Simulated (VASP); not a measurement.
All values below come from PBE GGA, VASP's PBE PAW potentials (set 64) (plane waves; VASP 6.6.1).

VASP ran on this input.

### POSCAR
```
CoGa
1
    2.8800000000     0.0000000000     0.0000000000
    0.0000000000     2.8800000000     0.0000000000
    0.0000000000     0.0000000000     2.8800000000
Ga Co
1 1
Direct
  0.4945870000   0.5012000000   0.5001660000
  0.0054130000  -0.0012000000  -0.0001660000
```

### KPOINTS
```
Automatic mesh
0
Gamma
11 11 11
0 0 0
```

**INCAR**
```
! general
SYSTEM   =  CoGa
PREC     =  Accurate
ENCUT    =  300
LREAL    =  F   ! projection in real space or not
LASPH    =  T   ! aspherical one-centre terms

! electronic loop
EDIFF    =  1E-6   ! SCF stop (eV)
NELM     =  100
ALGO     =  Normal
LMAXMIX  =  4

! smearing
ISMEAR   =  0
SIGMA    =  0.272   ! width (eV)

! functional
GGA      =  PE   ! PBE

! ions
ISIF     =  2   ! forces and stress, cell fixed

! output
LWAVE    =  F
LCHARG   =  F
```

POTCAR, in this order: Ga_d Co (PBE.64 set). Program: vasp_std.

Output of the run:

File OSZICAR:
```
       N       E                     dE             d eps       ncg     rms          rms(c)
DAV:   1     0.757326486797E+02    0.75733E+02   -0.78816E+03 21539   0.185E+03
DAV:   2    -0.788295135877E+01   -0.83616E+02   -0.81805E+02 20505   0.291E+02
DAV:   3    -0.114238999204E+02   -0.35409E+01   -0.35269E+01 23648   0.653E+01
DAV:   4    -0.114696731403E+02   -0.45773E-01   -0.45755E-01 26529   0.684E+00
DAV:   5    -0.114707340486E+02   -0.10609E-02   -0.10609E-02 24399   0.890E-01    0.940E+00
DAV:   6    -0.124956443688E+02   -0.10249E+01   -0.22155E+01 22367   0.592E+01    0.113E+01
DAV:   7    -0.105280214139E+02    0.19676E+01   -0.90983E+00 20554   0.438E+01    0.177E+00
DAV:   8    -0.105101959615E+02    0.17825E-01   -0.23186E-01 24130   0.504E+00    0.626E-01
DAV:   9    -0.105044110783E+02    0.57849E-02   -0.18885E-02 27416   0.210E+00    0.119E-01
DAV:  10    -0.105041695979E+02    0.24148E-03   -0.57666E-04 25129   0.333E-01    0.601E-02
DAV:  11    -0.105041599150E+02    0.96828E-05   -0.59845E-05 27971   0.126E-01    0.122E-02
DAV:  12    -0.105041589879E+02    0.92714E-06   -0.36169E-06 20441   0.320E-02
   1 F= -.10504159E+02 E0= -.10482019E+02  d E =-.442798E-01
```

**OUTCAR**
```
------------------------ aborting loop because EDIFF is reached ----------------------------------------
  FORCE on cell =-STRESS in cart. coord.  units (eV):
  Direction    XX          YY          ZZ          XY          YZ          ZX
  --------------------------------------------------------------------------------------
  Total        0.0850372      0.0952234      0.0957428     -0.0058643      0.0001796     -0.0008146
  in kB        5.7035105      6.3867058      6.4215409     -0.3933252      0.0120466     -0.0546365
  external PRESSURE =       6.1705858 kB  Pullay stress =       0.0000000 kB
  volume of cell :       23.89
      direct lattice vectors                 reciprocal lattice vectors
     2.880000000  0.000000000  0.000000000     0.347222222  0.000000000  0.000000000
     0.000000000  2.880000000  0.000000000     0.000000000  0.347222222  0.000000000
     0.000000000  0.000000000  2.880000000     0.000000000  0.000000000  0.347222222
 POSITION                                       TOTAL-FORCE (eV/Angst)
 -----------------------------------------------------------------------------------
      1.42441      1.44346      1.44048         0.193988     -0.043211     -0.006005
      0.01559      2.87654      2.87952        -0.193988      0.043211      0.006005
 -----------------------------------------------------------------------------------
    total drift:                                0.001634     -0.000434     -0.000091
  FREE ENERGIE OF THE ION-ELECTRON SYSTEM (eV)
  ---------------------------------------------------
  free  energy   TOTEN  =       -10.5041589879 eV

  energy  without entropy=      -10.4598792271  energy(sigma->0) =      -10.48201911
```
(Selected blocks of OUTCAR.)

At this cut-off the stress carries a Pulay error, which pulls relaxed volumes low.

The structure is a typed CoGa crystal. The cell was not relaxed at this level, atoms are displaced from their ideal sites. The run is not spin-polarised, so no magnetic state was tried.
